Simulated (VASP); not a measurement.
Output of a VASP run:

OSZICAR:
```
...
RMM:   3    -0.369989042850E+03    0.77610E-03   -0.66095E-03   633   0.236E-01    0.132E-01
RMM:   4    -0.369988350389E+03    0.69246E-03   -0.39538E-03   633   0.139E-01    0.397E-02
RMM:   5    -0.369988323977E+03    0.26413E-04   -0.38034E-04   630   0.438E-02    0.171E-02
RMM:   6    -0.369988330321E+03   -0.63443E-05   -0.10282E-04   556   0.191E-02    0.137E-02
RMM:   7    -0.369988328845E+03    0.14758E-05   -0.21442E-05   399   0.103E-02
   7 F= -.36998833E+03 E0= -.36998833E+03  d E =-.239757E-01  mag=     1.0000
       N       E                     dE             d eps       ncg     rms          rms(c)
DAV:   1    -0.369988530417E+03   -0.20010E-03   -0.91816E-02   768   0.891E-01    0.466E-02
RMM:   2    -0.369988677123E+03   -0.14671E-03   -0.20750E-03   633   0.125E-01    0.235E-02
RMM:   3    -0.369988663573E+03    0.13550E-04   -0.11584E-04   633   0.309E-02    0.173E-02
RMM:   4    -0.369988651769E+03    0.11804E-04   -0.70526E-05   573   0.185E-02    0.553E-03
RMM:   5    -0.369988651288E+03    0.48076E-06   -0.65149E-06   383   0.575E-03
   8 F= -.36998865E+03 E0= -.36998865E+03  d E =-.242981E-01  mag=     1.0000
       N       E                     dE             d eps       ncg     rms          rms(c)
DAV:   1    -0.369990624850E+03   -0.19731E-02   -0.12991E+00   704   0.335E+00    0.162E-01
RMM:   2    -0.369992830471E+03   -0.22056E-02   -0.26406E-02   632   0.446E-01    0.711E-02
RMM:   3    -0.369992697770E+03    0.13270E-03   -0.13575E-03   633   0.111E-01    0.508E-02
RMM:   4    -0.369992577062E+03    0.12071E-03   -0.59135E-04   633   0.557E-02    0.128E-02
RMM:   5    -0.369992578264E+03   -0.12019E-05   -0.46386E-05   515   0.173E-02
   9 F= -.36999258E+03 E0= -.36999258E+03  d E =-.392698E-02  mag=     1.0000
       N       E                     dE             d eps       ncg     rms          rms(c)
DAV:   1    -0.369992153108E+03    0.42395E-03   -0.59187E-01   736   0.226E+00    0.108E-01
RMM:   2    -0.369993168855E+03   -0.10157E-02   -0.12084E-02   632   0.302E-01    0.485E-02
RMM:   3    -0.369993109859E+03    0.58996E-04   -0.62214E-04   633   0.752E-02    0.349E-02
RMM:   4    -0.369993054664E+03    0.55196E-04   -0.27357E-04   633   0.379E-02    0.870E-03
RMM:   5    -0.369993055028E+03   -0.36404E-06   -0.22425E-05   409   0.119E-02
  10 F= -.36999306E+03 E0= -.36999306E+03  d E =-.440374E-02  mag=     1.0000
       N       E                     dE             d eps       ncg     rms          rms(c)
DAV:   1    -0.369993068522E+03   -0.13858E-04   -0.22774E-02   752   0.443E-01    0.223E-02
RMM:   2    -0.369993105615E+03   -0.37093E-04   -0.45624E-04   632   0.587E-02    0.938E-03
RMM:   3    -0.369993102965E+03    0.26506E-05   -0.23462E-05   404   0.146E-02    0.648E-03
RMM:   4    -0.369993100777E+03    0.21876E-05   -0.82972E-06   374   0.674E-03
  11 F= -.36999310E+03 E0= -.36999310E+03  d E =-.444949E-02  mag=     1.0000
       N       E                     dE             d eps       ncg     rms          rms(c)
DAV:   1    -0.369993626544E+03   -0.52358E-03   -0.29696E-01   692   0.160E+00    0.812E-02
RMM:   2    -0.369994156577E+03   -0.53003E-03   -0.63091E-03   632   0.218E-01    0.368E-02
RMM:   3    -0.369994134401E+03    0.22177E-04   -0.33792E-04   633   0.543E-02    0.264E-02
RMM:   4    -0.369994110402E+03    0.23998E-04   -0.13515E-04   607   0.272E-02    0.674E-03
RMM:   5    -0.369994110386E+03    0.15774E-07   -0.11456E-05   381   0.847E-03
  12 F= -.36999411E+03 E0= -.36999411E+03  d E =-.100961E-02  mag=     1.0000
```

**OUTCAR**
```
------------------------ aborting loop because EDIFF is reached ----------------------------------------
  FORCE on cell =-STRESS in cart. coord.  units (eV):
  Direction    XX          YY          ZZ          XY          YZ          ZX
  --------------------------------------------------------------------------------------
  Total       -9.8490014     -9.8480932     -8.8842490     -0.0006992      0.0057002     -0.0025489
  in kB      -25.8134747    -25.8110942    -23.2849327     -0.0018327      0.0149398     -0.0066805
  external PRESSURE =     -24.9698339 kB  Pullay stress =       0.0000000 kB
  volume of cell :      611.30
      direct lattice vectors                 reciprocal lattice vectors
     8.486959016  0.000000000  0.000000000     0.117827834  0.000000000  0.000000000
     0.000000000  8.486959016  0.000000000     0.000000000  0.117827834  0.000000000
     0.000000000  0.000000000  8.486959016     0.000000000  0.000000000  0.117827834
 POSITION                                       TOTAL-FORCE (eV/Angst)
 -----------------------------------------------------------------------------------
      4.24380      8.48550      0.00464         0.002217      0.001210      0.001476
      6.36902      2.11716      0.00235         0.000479      0.000019      0.001242
      6.36777      8.48496      2.12064         0.000453      0.004284      0.003376
      0.00044      8.48629      0.00062         0.002179     -0.001421      0.010606
      2.12046      2.11835      0.00399        -0.003967     -0.001142     -0.003075
      4.24535      4.24124      8.45072        -0.004565      0.004050     -0.025525
      6.36829      6.36595      0.00275         0.004786      0.004280      0.002012
      2.12018      8.48626      2.12225         0.006826     -0.000903     -0.002815
      4.24457      2.10833      2.12004         0.001783      0.013672     -0.004047
      6.37819      4.24116      2.11831        -0.014074      0.007727      0.003984
      4.24475      8.48483      4.24696        -0.001329      0.005152     -0.011584
      6.37460      2.11290      4.24651        -0.008862      0.001868      0.001065
      6.37187      8.48501      6.37180         0.002380      0.003263     -0.002130
      0.00148      4.24265      0.00366        -0.002267     -0.000055     -0.000275
      2.11998      6.36758      0.00434        -0.000288     -0.003499     -0.003938
      0.00114      2.11976      2.12009         0.001849     -0.004522      0.004110
      2.11163      4.24382      2.11960         0.011895     -0.010464     -0.001550
      4.24442      6.37556      2.12069         0.004701     -0.011134     -0.007920
      0.00079      8.48653      4.24628         0.001631     -0.004399      0.003967
      2.11563      2.11330      4.24716         0.006473      0.006491      0.001991
      6.37439      6.37089      4.24741        -0.007887     -0.002958     -0.002487
      2.11709      8.48623      6.37273        -0.001316     -0.001355     -0.004406
      4.24505      2.10707      6.37582        -0.001697      0.001182     -0.003384
      6.37933      4.24118      6.37506         0.002539      0.004305      0.000150
      0.00072      6.36593      2.12079        -0.000054      0.000442      0.003484
      0.00161      4.24282      4.24494        -0.002157     -0.000833     -0.000954
      2.11589      6.37184      4.24802         0.000119     -0.002843     -0.000588
      0.00155      2.11556      6.37087         0.000427     -0.004705      0.004396
      2.11104      4.24292      6.37536        -0.003321     -0.003131      0.003506
      4.24472      6.37642      6.37647        -0.000296      0.000161     -0.004720
      0.00145      6.36966      6.37155        -0.002006      0.002166      0.002287
      6.35708      2.13048      2.12963        -0.004918     -0.005041      0.001017
      0.00130      4.24277      2.14523         0.000600     -0.000528     -0.004965
      0.00189      2.14528      4.24217        -0.004093     -0.008692      0.001931
      2.13277      2.13084      2.13098        -0.001716      0.000422     -0.006423
      6.35699      6.35391      2.13005        -0.005498     -0.000464     -0.001837
      0.00065      8.48638      2.13048         0.001352     -0.002406      0.009706
      4.24543      2.24900      4.24782        -0.004958     -0.000277      0.009706
      6.23857      4.24138      4.24693        -0.002146      0.007221      0.012524
      0.00104      6.34053      4.24308         0.003235      0.003326     -0.002110
      6.35910      2.12738      6.36266         0.003615     -0.001160      0.003711
      0.00107      4.24246      6.34628         0.005682     -0.000097      0.003063
      0.00079      2.13015      0.00535         0.004329      0.000422      0.003505
      2.13232      6.35462      2.13165        -0.001119      0.002875     -0.009594
      4.24390      8.48560      2.14677         0.004965     -0.000800     -0.009183
      2.25218      4.24312      4.24799        -0.002220     -0.005894      0.010307
      4.24484      6.23592      4.24842         0.004211     -0.003845      0.009086
      6.34227      8.48519      4.24342         0.006872      0.003332     -0.006297
      2.13076      2.12831      6.36413        -0.003421     -0.001132     -0.004732
      4.24587      4.24175      6.24067        -0.006868      0.001572      0.012120
      6.35888      6.35553      6.36360         0.001992      0.007834     -0.000438
      0.00113      8.48611      6.36026        -0.000410     -0.001205      0.004857
      4.24433      2.14072      0.00038         0.002540     -0.006998     -0.001446
      6.34545      4.24146      8.48645         0.011014      0.002858      0.000580
      0.00037      6.35530      0.00567         0.005338     -0.001828      0.003313
      2.14661      8.48622      4.24408        -0.005233     -0.001408     -0.005427
...
```
(Selected blocks of OUTCAR.)

POSCAR:
```
AlMg31O31
1
    8.4869590160     0.0000000000     0.0000000000
    0.0000000000     8.4869590160    -0.0000000000
   -0.0000000000    -0.0000000000     8.4869590160
Mg O Al
31 31 1
Direct
  0.5000000000   0.0000000000   0.0000000000
  0.7500000000   0.2500000000   0.0000000000
  0.7500000000   0.0000000000   0.2500000000
  0.0000000000   0.0000000000   0.0000000000
  0.2500000000   0.2500000000   0.0000000000
  0.5044400000   0.4941650000   0.0029280000
  0.7500000000   0.7500000000   0.0000000000
  0.2500000000   0.0000000000   0.2500000000
  0.4970660000   0.2485670000   0.2512420000
  0.7505730000   0.4957010000   0.2452350000
  0.5000000000   0.0000000000   0.5000000000
  0.7500000000   0.2500000000   0.5000000000
  0.7500000000   0.0000000000   0.7500000000
  0.0000000000   0.5000000000   0.0000000000
  0.2500000000   0.7500000000   0.0000000000
  0.0000000000   0.2500000000   0.2500000000
  0.2451100000   0.5055400000   0.2463690000
  0.5005560000   0.7523360000   0.2555000000
  0.0000000000   0.0000000000   0.5000000000
  0.2500000000   0.2500000000   0.5000000000
  0.7500000000   0.7500000000   0.5000000000
  0.2500000000   0.0000000000   0.7500000000
  0.5000000000   0.2500000000   0.7500000000
  0.7500000000   0.5000000000   0.7500000000
  0.0000000000   0.7500000000   0.2500000000
  0.0000000000   0.5000000000   0.5000000000
  0.2500000000   0.7500000000   0.5000000000
  0.0000000000   0.2500000000   0.7500000000
  0.2500000000   0.5000000000   0.7500000000
  0.5000000000   0.7500000000   0.7500000000
  0.0000000000   0.7500000000   0.7500000000
  0.7555310000   0.2556130000   0.2494470000
  0.0000000000   0.5000000000   0.2500000000
  0.0000000000   0.2500000000   0.5000000000
  0.2466500000   0.2478550000   0.2549620000
  0.7537150000   0.7449610000   0.2518580000
  0.0000000000   0.0000000000   0.2500000000
  0.5049710000   0.2469650000   0.4995020000
  0.7532350000   0.4948680000   0.5022100000
  0.0000000000   0.7500000000   0.5000000000
  0.7500000000   0.2500000000   0.7500000000
  0.0000000000   0.5000000000   0.7500000000
  0.0000000000   0.2500000000   0.0000000000
  0.2511330000   0.7507590000   0.2554510000
  0.5000000000   0.0000000000   0.2500000000
  0.2540920000   0.5020120000   0.4953600000
  0.4950340000   0.7472610000   0.5017830000
  0.7500000000   0.0000000000   0.5000000000
  0.2500000000   0.2500000000   0.7500000000
  0.5000000000   0.5000000000   0.7500000000
  0.7500000000   0.7500000000   0.7500000000
  0.0000000000   0.0000000000   0.7500000000
  0.4957840000   0.2452320000   0.0007150000
  0.7484830000   0.5030700000  -0.0050940000
  0.0000000000   0.7500000000   0.0000000000
  0.2500000000   0.0000000000   0.5000000000
  0.2500000000   0.7500000000   0.7500000000
  0.5000000000   0.0000000000   0.7500000000
  0.2549090000   0.5009260000   0.0047540000
  0.4956340000   0.7522880000  -0.0019680000
  0.7500000000   0.0000000000   0.0000000000
  0.2500000000   0.0000000000   0.0000000000
  0.5020050000   0.5030870000   0.4967460000
```

Q: Write an INCAR and KPOINTS that could have produced this output.

A: One answer among several that fit: the input of the run itself, PBE GGA, plane waves, VASP's PBE PAW potentials (set 64).

INCAR:
```
SYSTEM  =  AlMg31O31
PREC  =  Normal; ENCUT  =  400; LREAL  =  Auto
LASPH  =  .TRUE.; ISYM  =  0
EDIFF  =  1E-5; NELM  =  100; NELMIN  =  4
ALGO  =  Fast
ISMEAR  =  0; SIGMA  =  0.05
GGA  =  PE
ISPIN  =  2; MAGMOM  =  63*0.0159; NUPDOWN  =  1
IBRION  =  2; NSW  =  70; ISIF  =  2
EDIFFG  =  -0.03
LWAVE  =  .TRUE.; LCHARG  =  .FALSE.; LORBIT  =  10
```

KPOINTS:
```
Automatic mesh
0
Gamma
1 1 1
0 0 0
```

POTCAR, in this order: Mg O Al (PBE.64 set). Program: vasp_gam.

At this cut-off the stress carries a Pulay error, which pulls relaxed volumes low. The supercell is sampled at Γ alone, which is coarse: total energies, pressure and levels can be off, energies of defects by several tenths of an eV.

The cell is a supercell with a defect, built from MgO (rock salt): Al_Mg-vac_O.
